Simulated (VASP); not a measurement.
Method: PBE GGA, VASP's PBE PAW potentials (set 64) (plane waves; VASP).

VASP ran on this input.

INCAR:
```
GGA = PE
NELM = 100   ! most electronic steps
EDIFF = 1E-6   ! SCF stop (eV)
LREAL = .FALSE.   ! projection in real space or not
LCHARG = .FALSE.
SYSTEM = K2S
PREC = Accurate
LWAVE = .FALSE.
ISMEAR = -1   ! Fermi-Dirac
ALGO = Normal
LASPH = .TRUE.   ! aspherical one-centre terms
SIGMA = 0.01   ! width (eV)
ENCUT = 300   ! plane-wave cut-off (eV)
ISIF = 2   ! forces and stress, cell fixed
```

### KPOINTS
```
Automatic mesh
0
Gamma
4 4 4
0 0 0
```

**POSCAR**
```
K2S
1
    0.0000000000     3.6765430000     3.6765430000
    3.6765430000     0.0000000000     3.6765430000
    3.6765430000     3.6765430000     0.0000000000
K S
2 1
Direct
  0.7500000000   0.7500000000   0.7500000000
  0.2500000000   0.2500000000   0.2500000000
  0.0000000000   0.0000000000   0.0000000000
```

POTCAR, in this order: K_sv S (PBE.64 set). Program: vasp_std.

Output

### OSZICAR
```
       N       E                     dE             d eps       ncg     rms          rms(c)
DAV:   1     0.106433997278E+03    0.10643E+03   -0.87885E+03   264   0.862E+02
DAV:   2    -0.104018993787E+01   -0.10747E+03   -0.10400E+03   296   0.266E+02
DAV:   3    -0.105980605283E+02   -0.95579E+01   -0.94759E+01   488   0.583E+01
DAV:   4    -0.108368198373E+02   -0.23876E+00   -0.23873E+00   376   0.793E+00
DAV:   5    -0.108428754762E+02   -0.60556E-02   -0.60556E-02   408   0.940E-01    0.557E+00
DAV:   6    -0.947118586798E+01    0.13717E+01   -0.41686E+00   312   0.864E+00    0.505E+00
DAV:   7    -0.938767719224E+01    0.83509E-01   -0.10467E+00   320   0.378E+00    0.382E+00
DAV:   8    -0.940242352445E+01   -0.14746E-01   -0.18477E-01   304   0.197E+00    0.447E-01
DAV:   9    -0.939980133512E+01    0.26222E-02   -0.51874E-02   328   0.819E-01    0.422E-01
DAV:  10    -0.940441226916E+01   -0.46109E-02   -0.54386E-03   256   0.355E-01    0.147E-01
DAV:  11    -0.940514306809E+01   -0.73080E-03   -0.16407E-03   312   0.158E-01    0.453E-02
DAV:  12    -0.940535166427E+01   -0.20860E-03   -0.70417E-04   256   0.968E-02    0.652E-02
DAV:  13    -0.940533924327E+01    0.12421E-04   -0.12037E-04   344   0.363E-02    0.976E-03
DAV:  14    -0.940534029947E+01   -0.10562E-05   -0.15635E-06   240   0.689E-03    0.966E-03
DAV:  15    -0.940534038918E+01   -0.89710E-07   -0.27580E-06   240   0.624E-03
   1 F= -.94053404E+01 E0= -.94053404E+01  d E =-.217186E-11
```

OUTCAR:
```
------------------------ aborting loop because EDIFF is reached ----------------------------------------
  FORCE on cell =-STRESS in cart. coord.  units (eV):
  Direction    XX          YY          ZZ          XY          YZ          ZX
  --------------------------------------------------------------------------------------
  Total        0.4435946      0.4435946      0.4435946     -0.0000000      0.0000000     -0.0000000
  in kB        7.1506885      7.1506885      7.1506885     -0.0000000      0.0000000     -0.0000000
  external PRESSURE =       7.1506885 kB  Pullay stress =       0.0000000 kB
  volume of cell :       99.39
      direct lattice vectors                 reciprocal lattice vectors
     0.000000000  3.676543000  3.676543000    -0.135997321  0.135997321  0.135997321
     3.676543000  0.000000000  3.676543000     0.135997321 -0.135997321  0.135997321
     3.676543000  3.676543000  0.000000000     0.135997321  0.135997321 -0.135997321
  FREE ENERGIE OF THE ION-ELECTRON SYSTEM (eV)
  ---------------------------------------------------
  free  energy   TOTEN  =        -9.4053403892 eV

  energy  without entropy=       -9.4053403892  energy(sigma->0) =       -9.40534039
```
(Selected blocks of OUTCAR.)

At this cut-off the stress carries a Pulay error, which pulls relaxed volumes low.

The structure comes from a computed database's K2S entry; how it stands against other phases isn't given here. The cell was not relaxed at this level.
